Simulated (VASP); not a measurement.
# CrN (Pm-3m) in VASP: a series of runs, part 2 of 2

VASP 6.6.1. Earlier steps stand in the parts before.

## Step 3: Single point, PBE+U, collinear spin, ferromagnetic start

Input file INCAR:

```
SYSTEM = CrN
PREC     = Accurate       ! precision mode
ENCUT    = 600            ! plane-wave cutoff, eV
EDIFF    = 1E-6           ! SCF threshold, eV
ISMEAR   = -1             ! smearing method
SIGMA    = 0.05           ! smearing width, eV
LREAL    = .False.        ! projectors in reciprocal space
LASPH    = .True.         ! aspherical terms in the spheres
NELM     = 200            ! most SCF steps
ALGO     = Normal         ! electronic algorithm
ISIF     = 2              ! what is computed and relaxed
LWAVE    = .False.        ! write WAVECAR
LCHARG   = .False.        ! write CHGCAR
ISPIN    = 2              ! spin polarisation
MAGMOM   = 3 0            ! initial moments
LORBIT   = 11             ! projections on sites
LMAXMIX  = 4              ! l up to which the mixer works
LDAU     = .True.         ! DFT+U
LDAUTYPE = 2            
LDAUL    = 2 -1           ! shell
LDAUU    = 1 0            ! U, eV
LDAUJ    = 0 0          
LDAUPRINT= 1            
GGA      = PE             ! functional
NBANDS   = 20             ! bands
GGA_COMPAT= .False.
```

Input file KPOINTS:

```
regular mesh
0
Gamma
  10 10 10
  0 0 0
```

Input file POSCAR:

```
CrN
1.0
    2.6064777300      0.0000000000      0.0000000000
    0.0000000000      2.6064777300      0.0000000000
    0.0000000000      0.0000000000      2.6064777300
Cr N
1 1
Direct
    0.0000000000      0.0000000000      0.0000000000
    0.5000000000      0.5000000000      0.5000000000
```

Potentials or basis: VASP PAW PBE potentials, release 64 (Cr_pv, N).

Launch:

```bash
> cat potpaw_PBE.64/Cr_pv/POTCAR potpaw_PBE.64/N/POTCAR > POTCAR
> mpirun -np 1 vasp_std > vasp.out
```

OUTCAR:

```text
SYSTEM = CrN
   PREC = Accurate
   ENCUT = 600
   EDIFF = 1E-6
   ISMEAR = -1
   LREAL = .False.
   LASPH = .True.
   NELM = 200
   ISIF = 2
   ISPIN = 2
   LORBIT = 11
   GGA = PE

 ion  position               nearest neighbor table
   1  0.000  0.000  0.000-   2 2.26   2 2.26   2 2.26   2 2.26   2 2.26   2 2.26   2 2.26   2 2.26

   2  0.500  0.500  0.500-   1 2.26   1 2.26   1 2.26   1 2.26   1 2.26   1 2.26   1 2.26   1 2.26

  LATTYP: Found a simple cubic cell.
 ALAT       =     2.6064777300

  Lattice vectors:

 A1 = (   2.6064777300,   0.0000000000,   0.0000000000)
 A2 = (   0.0000000000,   2.6064777300,   0.0000000000)
 A3 = (   0.0000000000,   0.0000000000,   2.6064777300)

Analysis of symmetry for initial positions (statically):
=====================================================================
 Subroutine PRICEL returns:
 Original cell was already a primitive cell.

 Routine SETGRP: Setting up the symmetry group for a
 simple cubic supercell.

 Subroutine GETGRP returns: Found 48 space group operations
 (whereof 48 operations were pure point group operations)
 out of a pool of 48 trial point group operations.

The static configuration has the point symmetry O_h .

Analysis of symmetry for dynamics (positions and initial velocities):
=====================================================================
 Subroutine PRICEL returns:
 Original cell was already a primitive cell.

 Routine SETGRP: Setting up the symmetry group for a
 simple cubic supercell.

 Subroutine GETGRP returns: Found 48 space group operations
 (whereof 48 operations were pure point group operations)
 out of a pool of 48 trial point group operations.

The dynamic configuration has the point symmetry O_h .

Analysis of structural, dynamic, and magnetic symmetry:
=====================================================================
 Subroutine PRICEL returns:
 Original cell was already a primitive cell.

 Routine SETGRP: Setting up the symmetry group for a
 simple cubic supercell.

 Subroutine GETGRP returns: Found 48 space group operations
 (whereof 48 operations were pure point group operations)
 out of a pool of 48 trial point group operations.

The overall configuration has the point symmetry O_h .

 Subroutine INISYM returns: Found 48 space group operations
 (whereof 48 operations are pure point group operations),
 and found     1 'primitive' translations

----------------------------------------------------------------------------------------

                                     Primitive cell

  volume of cell :      17.7077

  direct lattice vectors                    reciprocal lattice vectors
     2.606477730  0.000000000  0.000000000     0.383659522  0.000000000  0.000000000
     0.000000000  2.606477730  0.000000000     0.000000000  0.383659522  0.000000000
[... 113 lines left out ...]
   J (eV)           for each species LDAUJ =   0.0  0.0
   GGA     = PE    functional components
   LHFCALC =     F    Hartree Fock is set to
   AEXX    =    0.0000 exact exchange contribution
   IVDW    =     0    specifies the selected vdW correction
   LEPSILON=     F    determine dielectric tensor
   LRPA    =     F    only Hartree local field effects (RPA)
 spin polarized calculation
  energy-cutoff  :      600.00
  volume of cell :       17.71
 maximum number of plane-waves:       624
 NGX is ok and might be reduce to    24
   NGX = 11   NGY = 11   NGZ = 11

atom =   1  type =  1  l = 2

 onsite density matrix

spin component  1

  0.5515  0.0000 -0.0000  0.0000 -0.0000
  0.0000  0.5515 -0.0000 -0.0000  0.0000
 -0.0000 -0.0000  0.5723 -0.0000  0.0000
  0.0000 -0.0000 -0.0000  0.5515 -0.0000
 -0.0000  0.0000  0.0000 -0.0000  0.5723

spin component  2

  0.1776  0.0000  0.0000 -0.0000  0.0000
  0.0000  0.1776  0.0000  0.0000 -0.0000
  0.0000  0.0000  0.4392  0.0000  0.0000
 -0.0000  0.0000  0.0000  0.1776  0.0000
  0.0000 -0.0000  0.0000  0.0000  0.4392

 occupancies and eigenvectors

  o =  0.1776  v =  0.0000  0.0000  0.0000  0.0000  0.0000 -0.0077  0.0782  0.0000 -0.9969  0.0000      0.0000  0.0000  0.0000  0.0000  0.0000  0.0000  0.0000  0.0000  0.0000  0.0000
  o =  0.1776  v =  0.0000  0.0000  0.0000  0.0000  0.0000  0.9999 -0.0147 -0.0000 -0.0088 -0.0000      0.0000  0.0000  0.0000  0.0000  0.0000  0.0000  0.0000  0.0000  0.0000  0.0000
  o =  0.1776  v =  0.0000  0.0000  0.0000  0.0000  0.0000 -0.0154 -0.9968  0.0000 -0.0781 -0.0000      0.0000  0.0000  0.0000  0.0000  0.0000  0.0000  0.0000  0.0000  0.0000  0.0000
  o =  0.4392  v =  0.0000  0.0000  0.0000  0.0000  0.0000  0.0000  0.0000  0.3290 -0.0000 -0.9443      0.0000  0.0000  0.0000  0.0000  0.0000  0.0000  0.0000  0.0000  0.0000  0.0000
  o =  0.4392  v =  0.0000  0.0000  0.0000  0.0000  0.0000 -0.0000 -0.0000 -0.9443 -0.0000 -0.3290      0.0000  0.0000  0.0000  0.0000  0.0000  0.0000  0.0000  0.0000  0.0000  0.0000
  o =  0.5515  v =  0.0000 -0.0442  0.0000  0.9990  0.0000  0.0000  0.0000  0.0000  0.0000  0.0000      0.0000  0.0000  0.0000  0.0000  0.0000  0.0000  0.0000  0.0000  0.0000  0.0000
  o =  0.5515  v =  1.0000  0.0000  0.0000  0.0000  0.0000  0.0000  0.0000  0.0000  0.0000  0.0000      0.0000  0.0000  0.0000  0.0000  0.0000  0.0000  0.0000  0.0000  0.0000  0.0000
  o =  0.5515  v =  0.0000 -0.9990  0.0000 -0.0442  0.0000  0.0000  0.0000  0.0000  0.0000  0.0000      0.0000  0.0000  0.0000  0.0000  0.0000  0.0000  0.0000  0.0000  0.0000  0.0000
  o =  0.5723  v =  0.0000 -0.0000 -0.9148 -0.0000  0.4039  0.0000  0.0000  0.0000  0.0000  0.0000      0.0000  0.0000  0.0000  0.0000  0.0000  0.0000  0.0000  0.0000  0.0000  0.0000
  o =  0.5723  v =  0.0000  0.0000  0.4039 -0.0000  0.9148  0.0000  0.0000  0.0000  0.0000  0.0000      0.0000  0.0000  0.0000  0.0000  0.0000  0.0000  0.0000  0.0000  0.0000  0.0000

 number of electron      17.0000005 magnetization       1.1587560

 Free energy of the ion-electron system (eV)
  ---------------------------------------------------
  ext. energy  EPLUGINS =         0.00000000
  ---------------------------------------------------
  free energy    TOTEN  =       -16.29175075 eV

  energy without entropy =      -16.27951480  energy(sigma->0) =      -16.28563277

 E-fermi :  10.1571     XC(G=0): -13.5505

 val. band max:       10.1516631873   @ k =   0.2000   0.1000   0.0000
 cond. band min:      10.1769870066   @ k =   0.1000   0.1000   0.0000
 fundamental gap:      0.0253238193
 Fermi energy:        10.1571499309

 spin component 1

 k-point     1 :       0.0000    0.0000    0.0000
  band No.  band energies     occupation
      1     -33.8268      1.00000
      2     -33.8268      1.00000
      3     -33.8268      1.00000
      4      -6.8058      1.00000
      5       6.7988      1.00000
      6       6.7988      1.00000
[... 1097 lines left out ...]
     19      35.6839      0.00000
     20      37.1401      0.00000

 [... further k-points ...]

------------------------ aborting loop because EDIFF is reached ----------------------------------------

  FORCE on cell =-STRESS in cart. coord.  units (eV):
  Direction    XX          YY          ZZ          XY          YZ          ZX
  --------------------------------------------------------------------------------------
  -------------------------------------------------------------------------------------
  Total       -2.7328566     -2.7328566     -2.7328566      0.0000000     -0.0000000     -0.0000000
  in kB     -247.2665468   -247.2665468   -247.2665468      0.0000000     -0.0000000     -0.0000000
  external PRESSURE =    -247.2665468 kB  Pullay stress =       0.0000000 kB

 VOLUME and BASIS-vectors are now :
 -----------------------------------------------------------------------------
  energy-cutoff  :      600.00
  volume of cell :       17.71
      direct lattice vectors                 reciprocal lattice vectors
     2.606477730  0.000000000  0.000000000     0.383659522  0.000000000  0.000000000
     0.000000000  2.606477730  0.000000000     0.000000000  0.383659522  0.000000000
     0.000000000  0.000000000  2.606477730     0.000000000  0.000000000  0.383659522

 POSITION                                       TOTAL-FORCE (eV/Angst)
 -----------------------------------------------------------------------------------
      0.00000      0.00000      0.00000         0.000000      0.000000      0.000000
      1.30324      1.30324      1.30324         0.000000      0.000000      0.000000
 -----------------------------------------------------------------------------------
    total drift:                                0.000000      0.000000     -0.000000

  FREE ENERGIE OF THE ION-ELECTRON SYSTEM (eV)
  ---------------------------------------------------
  free  energy   TOTEN  =       -16.2917507531 eV

  energy  without entropy=      -16.2795147954  energy(sigma->0) =      -16.28563277

 total charge

# of ion       s       p       d       tot
------------------------------------------
    1        0.278   6.289   4.178  10.745
    2        1.269   2.313   0.000   3.582
--------------------------------------------------
tot          1.548   8.602   4.178  14.327

 magnetization (x)

# of ion       s       p       d       tot
------------------------------------------
    1        0.013   0.020   1.386   1.418
    2       -0.002  -0.246   0.000  -0.248
--------------------------------------------------
tot          0.011  -0.226   1.386   1.171
```

It took 27 s on 1 thread of Intel Xeon 8481C, shared host; peak memory 0.17 GiB.

What came out:

| Property | Result |
| --- | --- |
| Free energy | -16.2918 eV |
| Pressure | -24.7 GPa |
| Net moment | 1.16 μB per cell |
| Site moments | Cr +1.42; N -0.25 μB |
| Valence electrons inside the program's atomic spheres | Cr 10.74; N 3.58 |

Levels at points of the mesh, in eV from the Fermi level:
Spin up:
```tsv
k point	band 7	band 8	band 9	band 10	band 11	band 12
(0.00, 0.00, 0.00)	-0.81	-0.81	-0.81	0.13	0.13	0.13
(0.50, 0.00, 0.00)	-3.17	-2.72	0.28	1.23	3.08	3.08
(0.50, 0.50, 0.00)	-2.58	-0.94	-0.94	-0.12	0.41	1.32
(0.50, 0.50, 0.50)	-6.97	1.39	1.39	3.24	3.24	3.24
```
Spin down:
```tsv
k point	band 4	band 5	band 6	band 7	band 8	band 9	band 10	band 11	band 12	band 13
(0.00, 0.00, 0.00)	-17.22	-2.39	-2.39	-1.21	-1.21	-1.21	2.16	2.16	2.16	5.95
(0.50, 0.00, 0.00)	-15.06	-8.09	-2.54	-2.54	-1.68	2.20	2.33	3.95	3.95	8.07
(0.50, 0.50, 0.00)	-14.36	-5.41	-5.41	-1.63	-0.10	0.97	0.97	1.50	2.54	8.05
(0.50, 0.50, 0.50)	-12.46	-6.56	-6.56	-6.56	2.61	2.61	4.43	4.43	4.43	8.07
```

Eigenvalues of the final occupation matrices:
| site | spin | trace | eigenvalues |
| --- | --- | --- | --- |
| site 1 d | 1 | 2.80 | 0.55 0.55 0.55 0.57 0.57 |
| site 1 d | 2 | 1.41 | 0.18 0.18 0.18 0.44 0.44 |

Caveat: the cell stands under tension; a cell with one magnetic atom can't hold antiferromagnetic order, which such compounds often take.

## Step 4: Single point, PBE+U, collinear spin, ferromagnetic start

Input file INCAR:

```
SYSTEM = CrN
PREC = Accurate
ENCUT = 600
EDIFF = 1E-6
ISMEAR = -1
SIGMA = 0.05
LREAL = .False.
LASPH = .True.
NELM = 200
ALGO = Normal
ISIF = 2
LWAVE = .False.
LCHARG = .False.
ISPIN = 2
MAGMOM = 3 0
LORBIT = 11
LMAXMIX = 4
LDAU = .True.
LDAUTYPE = 2
LDAUL = 2 -1
LDAUU = 5 0
LDAUJ = 0 0
LDAUPRINT = 1
GGA = PE
NBANDS = 20
GGA_COMPAT = .False.
```

KPOINTS is that of step 3.

POSCAR is that of step 3.

Launch:

```bash
> cat potpaw_PBE.64/Cr_pv/POTCAR potpaw_PBE.64/N/POTCAR > POTCAR
> mpirun -np 1 vasp_std > vasp.out
```

Run time: 42 s. Hardware: 1 thread of Intel Xeon 8481C, shared host; peak memory 0.18 GiB.

The run converged. Its results:

```
Free energy                                           : -13.3914 eV
Pressure                                              : 23.9 GPa
Band gap on the k mesh                                : zero (filled and empty bands overlap)
Net moment                                            : 3.01 μB per cell
Site moments                                          : Cr +3.61; N -0.57 μB
Valence electrons inside the program's atomic spheres : Cr 10.75; N 3.64
```

Levels at points of the mesh, in eV from the Fermi level:
Spin up:
| k point | band 7 | band 8 | band 9 | band 10 | band 11 | band 12 | band 13 | band 14 |
| --- | --- | --- | --- | --- | --- | --- | --- | --- |
| (0.00, 0.00, 0.00) | -0.51 | -0.51 | -0.51 | -0.05 | -0.05 | -0.05 | 5.87 | 6.21 |
| (0.50, 0.00, 0.00) | -3.35 | -3.35 | -0.47 | -0.36 | 3.43 | 3.43 | 6.20 | 9.58 |
| (0.50, 0.50, 0.00) | -4.52 | -1.59 | -1.59 | -0.87 | -0.52 | 1.26 | 6.19 | 7.79 |
| (0.50, 0.50, 0.50) | -7.05 | -0.80 | -0.80 | 3.31 | 3.31 | 3.31 | 6.20 | 7.53 |
Spin down:
```csv
k point,band 4,band 5,band 6,band 7,band 8,band 9,band 10,band 11
"(0.00, 0.00, 0.00)",-16.94,-0.99,-0.99,-0.99,1.68,1.68,5.62,5.62
"(0.50, 0.00, 0.00)",-14.83,-7.37,-1.50,-1.50,2.76,5.84,6.48,6.57
"(0.50, 0.50, 0.00)",-13.99,-5.09,-5.09,0.08,2.02,4.21,4.21,4.44
"(0.50, 0.50, 0.50)",-12.30,-5.60,-5.60,-5.60,7.12,7.12,7.12,7.53
```

Eigenvalues of the final occupation matrices:
```tsv
site	spin	trace	eigenvalues
site 1 d	1	3.89	0.69 0.69 0.69 0.91 0.91
site 1 d	2	0.35	0.03 0.03 0.10 0.10 0.10
```

Caveat: the cell stands under pressure; a cell with one magnetic atom can't hold antiferromagnetic order, which such compounds often take.

## Step 5: Summary

| U | gap on the mesh (eV) | pressure (GPa) | moment (μB) |
| --- | --- | --- | --- |
| Cr d U = 6.0 eV | none | 26.7 | 3.01 |
| Cr d U = 1.0 eV | none | -24.7 | 1.16 |
| Cr d U = 5.0 eV | none | 23.9 | 3.01 |

Alike in all rows: task single point; level PBE+U; potentials or basis VASP PAW PBE potentials, release 64 (Cr_pv, N); spin collinear, ferromagnetic start; cell as given; k mesh 10 × 10 × 10; cutoff (eV) 600; smearing fermi-dirac 0.05 eV.

Caveats: a cell with one magnetic atom can't hold antiferromagnetic order, which such compounds often take; the cell stands under pressure (at least some runs); the cell stands under tension (at least some runs).

Total energies depend on the potentials used, so only differences within one code and one set of settings carry meaning.

The gap in the log of VASP goes by the Fermi energy; the results here count the filled bands.